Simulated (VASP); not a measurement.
VASP runs on MnAs (space group P6_3/mmc) share one base input (PBE GGA, plane waves, VASP's PBE PAW potentials (set 64)) and change the settings named in each case.

### KPOINTS
```
Automatic mesh
0
Gamma
7 7 4
0 0 0
```

### POSCAR
```
MnAs
1.0
  3.7073820000   0.0000000000   0.0000000000
 -1.8536910000   3.2106870000   0.0000000000
  0.0000000000   0.0000000000   5.6550660000
Mn As
2 2
Cart
  0.0000000000   0.0000000000   0.0000000000
  0.0000000000   0.0000000000   2.8275330000
  1.8536928537   1.0702279298   4.2412995000
 -0.0000018537   2.1404590702   1.4137665000
```

**INCAR**
```
SYSTEM = MnAs
PREC = Accurate
ENCUT = 300
EDIFF = 1E-6
NELM = 100
ALGO = Normal
LREAL = .FALSE.
LASPH = .TRUE.
ISMEAR = -1
SIGMA = 0.1
GGA = PE
LMAXMIX = 4
LWAVE = .FALSE.
LCHARG = .FALSE.
ISIF = 2
ISPIN = 2
LORBIT = 11
```

POTCAR, in this order: Mn_pv As (PBE.64 set). Program: vasp_std. The INCAR's line for the spin-polarised start is left out here.

| change | E(σ→0) (eV/atom) | pressure (GPa) | −TS (eV) |
|---|---|---|---|
| base run | -7.0624 | -3.34 | -0.0854 |
| GGA removed, POTCAR Mn_pv As (LDA.64 set) | … | … | … |
| GGA_COMPAT = .FALSE., ISPIN removed, LNONCOLLINEAR = .TRUE., LSORBIT = .TRUE., another spin-polarised start, program vasp_ncl | … | … | … |
| KPOINTS 1×1×1 Γ-centred mesh | -4.5965 | -10.00 | -0.2616 |

**Question.** Fill in the missing entries.

**Answer.** 
- GGA removed, POTCAR Mn_pv As (LDA.64 set), E(σ→0) (eV/atom): -7.7598
- GGA removed, POTCAR Mn_pv As (LDA.64 set), pressure (GPa): -14.97
- GGA removed, POTCAR Mn_pv As (LDA.64 set), −TS (eV): -0.1059
- GGA_COMPAT = .FALSE., ISPIN removed, LNONCOLLINEAR = .TRUE., LSORBIT = .TRUE., another spin-polarised start, program vasp_ncl, E(σ→0) (eV/atom): -7.0757
- GGA_COMPAT = .FALSE., ISPIN removed, LNONCOLLINEAR = .TRUE., LSORBIT = .TRUE., another spin-polarised start, program vasp_ncl, pressure (GPa): -3.32
- GGA_COMPAT = .FALSE., ISPIN removed, LNONCOLLINEAR = .TRUE., LSORBIT = .TRUE., another spin-polarised start, program vasp_ncl, −TS (eV): -0.0854

Energies of different potentials or functionals have different zeros. The pressures include the Pulay stress of the low 300 eV cutoff, which wasn't corrected for, so they don't show how far the cell is from equilibrium. The 1×1×1 mesh is far too coarse for this metal, and its row shows a sampling error. The run has a spin-polarised start. The base run ended ferromagnetic. Other spin orders were not tried in this run.

The structure comes from a computed database's MnAs entry; how it stands against other phases isn't given here. The cell was not relaxed at this level, its lattice was scaled by up to 2.5 %.
